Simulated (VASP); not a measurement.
VASP runs on As (a7) share one base input (PBE GGA, plane waves, VASP's PBE PAW potentials (set 64)) and change the settings named in each case.

File KPOINTS:
```
kpoints
0
G
  10 10 10
0 0 0
```

INCAR:
```
SYSTEM = As
PREC = Accurate
ENCUT = 400
EDIFF = 1E-6
NELM = 100
ALGO = Normal
LREAL = .FALSE.
LASPH = .TRUE.
ISMEAR = 1
SIGMA = 0.1
GGA = PE
LMAXMIX = 4
LWAVE = .FALSE.
LCHARG = .FALSE.
ISIF = 2
```

File POSCAR:
```
As
1
    3.5887030000    -1.9171760000     0.0000000000
    3.5887030000     1.9171760000     0.0000000000
    2.6522810000     0.0000000000     3.1786060000
As
2
Direct
  0.2270000000   0.2270000000   0.2270000000
  0.7776690000   0.7776690000   0.7730000000
```

POTCAR, in this order: As (PBE.64 set). Program: vasp_std.

```
change                      E(σ→0) (eV/atom)  largest force (eV/Å)  −TS (eV)
--------------------------  ----------------  --------------------  --------
base run                             -4.6563                 0.612    0.0000
ISMEAR = -1, SIGMA = 0.3             -4.6455                 0.608   -0.1433
SIGMA = 0.05                         -4.6563                 0.613    0.0000
ISMEAR = 2, SIGMA = 0.05             -4.6563                 0.614    0.0000
SIGMA = 0.3                          -4.6564                 0.623    0.0032
ISMEAR = 0, SIGMA = 0.02             -4.6563                 0.613    0.0000
ISMEAR = 2, SIGMA = 0.02             -4.6563                 0.613    0.0000
ISMEAR = -5, SIGMA removed           -4.6559                 0.605    0.0000
ISMEAR = -4, SIGMA removed           -4.6557                 0.603    0.0000
```

Left out are runs that ran out of time, are held back, or changed the cell or the kind of run, fixed moments of cells without a moment, rows past the twelfth, gaps on odd meshes, pressures of charged cells and columns that move by less than the noise.

The crystal is As in a distorted a7 structure: the cell is strained and the atoms are shifted off their ideal sites, which lowers the symmetry to C2/m. Nothing was relaxed, so the large forces belong to this distorted geometry and not to equilibrium arsenic.
